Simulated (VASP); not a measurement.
# AlNH₂ClF: constrained RPA: how the levels kept from screening move one pair's Coulomb integrals

AlNH₂ClF, molecule in box, 6 atoms in the cell. PBE, constrained RPA for the effective Coulomb interaction; PAW potentials N_GW, Al_GW, F_GW, Cl_GW, H_GW (PBE set).

Room added around the molecule (Å): 8; Target states: HOMO and LUMO; Empty bands asked for: 363; Cutoff of the response function (eV): 80.

## Input

INCAR.step1:
```
SYSTEM = AlH2NClF
ENCUT = 490 ; PREC = Accurate
ISMEAR = -1 ; SIGMA = 0.02
LASPH = .True. ; EDIFF = 1E-7
GGA = PE ; ALGO = Normal
NELM = 150 ; LWAVE = .True.
LCHARG = .False.
```

INCAR.step2, as INCAR.step1 but for:
```
- NELM = 150
+ NELM = 40
+ NELMIN = 12
+ NBANDS = 375
+ LOPTICS = .True.
```

INCAR.step3:
```
SYSTEM = AlH2NClF
ENCUT = 490 ; PREC = Accurate
ISMEAR = -1 ; SIGMA = 0.02
LASPH = .True. ; GGA = PE
ALGO = CRPA ; NBANDS = 376
ENCUTGW = 80 ; PRECFOCK = Fast
LOCALIZED_BASIS = BLOCH ; LWAVE = .False.
LCHARG = .False. ; NTARGET_STATES = 12 13
```

INCAR.step4, as INCAR.step3 but for:
```
+ NCRPA_BANDS = 12 13
```

INCAR.step5 to INCAR.step6 change the same tag again: NCRPA_BANDS = 11 12 13 14, 10 11 12 13 14 15.

KPOINTS:
```
k-points
0
Gamma
  1 1 1
```

POSCAR:
```
AlH2NClF
1.0
    9.6900000000      0.0000000000      0.0000000000
    0.0000000000     11.7100000000      0.0000000000
    0.0000000000      0.0000000000     10.6400000000
N Al F Cl H
1 1 1 1 2
Direct
    0.4679411800      0.6004739500      0.4967528200
    0.4952683200      0.4534457700      0.5078524400
    0.5870433400      0.4016609800      0.6242810200
    0.4133694500      0.3415499600      0.3757189800
    0.5049484000      0.6584500400      0.5578994300
    0.4129566600      0.6383390200      0.4282283800
```

Commands (each step's output is kept before the next begins):
```
cat potpaw_PBE.64/N_GW/POTCAR potpaw_PBE.64/Al_GW/POTCAR potpaw_PBE.64/F_GW/POTCAR potpaw_PBE.64/Cl_GW/POTCAR potpaw_PBE.64/H_GW/POTCAR > POTCAR
cp INCAR.step1 INCAR
mpirun -np 4 vasp_std > vasp.out
cp INCAR.step2 INCAR
mpirun -np 4 vasp_std > vasp.out
cp INCAR.step3 INCAR
mpirun -np 4 vasp_std > vasp.out
rm WFULL*.tmp
cp INCAR.step4 INCAR
mpirun -np 4 vasp_std > vasp.out
rm WFULL*.tmp
cp INCAR.step5 INCAR
mpirun -np 4 vasp_std > vasp.out
rm WFULL*.tmp
cp INCAR.step6 INCAR
mpirun -np 4 vasp_std > vasp.out
```

## Result

- Smallest screened Coulomb mean in the table (eV): 6.39
- Largest (eV): 6.55

The same integrals with different levels kept from screening:

| Transitions left out of the screening | Number of target states | Screened Coulomb mean (eV) | Screened exchange between states (eV) | Bare exchange between states (eV) |
|---|---|---|---|---|
| nothing | 2 | 6.39 | 0.15 | 0.21 |
| HOMO and LUMO (bands 12 to 13) | 2 | 6.40 | 0.16 | 0.21 |
| HOMO-1 to LUMO+1 (bands 11 to 14) | 2 | 6.54 | 0.16 | 0.21 |
| HOMO-2 to LUMO+2 (bands 10 to 15) | 2 | 6.55 | 0.16 | 0.21 |

Target levels:

| Band | Energy (eV) | Occupation |
|---|---|---|
| 12 | -6.22 | 1.00 |
| 13 | -1.39 | 0.00 |

VASP 6.6.1 took 307 s on 4 cores (Intel Xeon Platinum 8259CL @ 2.50GHz (Skylake/Cascade Lake)), a shared host.
